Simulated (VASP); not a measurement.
```
Pd
1.0
    0.00000     1.95094     1.96956
    1.96171     0.00000     1.96956
    1.96171     1.95094     0.00000
Pd
1
Direct
  0.00000   0.00000   0.00000
```

The base run (VASP): PBE GGA, plane waves, VASP's PBE PAW potentials (set 64). Numerical set-up: 400 eV cut-off, 14×14×14 Γ-centred mesh, first-order Methfessel-Paxton smearing of 0.10 eV, potentials Pd.

The base run has PREC = Accurate, LASPH = .TRUE. and LREAL = .FALSE., without ADDGRID. One setting is varied; ΔE counts from the base run. The base run took about 20 core-seconds. Times come from single runs on busy shared machines, so they are rough: good to a factor of about 2.

Pressures at a finite cut-off, here 400 eV, hold a Pulay part, which wasn't tested here.

```json
[
 {"setting": "PREC = Normal", "cost over the base run": "about 1/3", "electronic steps": "11", "ΔE (meV/atom)": "0.0", "pressure (GPa)": "2.29"},
 {"setting": "PREC = Low", "cost over the base run": "about 1/3", "electronic steps": "11", "ΔE (meV/atom)": "-0.9", "pressure (GPa)": "2.35"},
 {"setting": "LASPH = .FALSE.", "cost over the base run": "within a factor of 2", "electronic steps": "11", "ΔE (meV/atom)": "0.4", "pressure (GPa)": "2.29"},
 {"setting": "ADDGRID = .TRUE.", "cost over the base run": "within a factor of 2", "electronic steps": "11", "ΔE (meV/atom)": "0.0", "pressure (GPa)": "2.29"},
 {"setting": "PREC = Single", "cost over the base run": "within a factor of 2", "electronic steps": "11", "ΔE (meV/atom)": "-0.1", "pressure (GPa)": "2.30"},
 {"setting": "base run", "cost over the base run": "reference", "electronic steps": "11", "ΔE (meV/atom)": "0.0", "pressure (GPa)": "2.29"},
 {"setting": "LREAL = Auto", "cost over the base run": "within a factor of 2", "electronic steps": "11", "ΔE (meV/atom)": "0.2", "pressure (GPa)": "2.30"}
]
```

Left out are runs that failed, have no time on record or changed the cell.

The compound is Pd in the fcc structure. The cell was not relaxed at this level, it is distorted from the ideal structure.
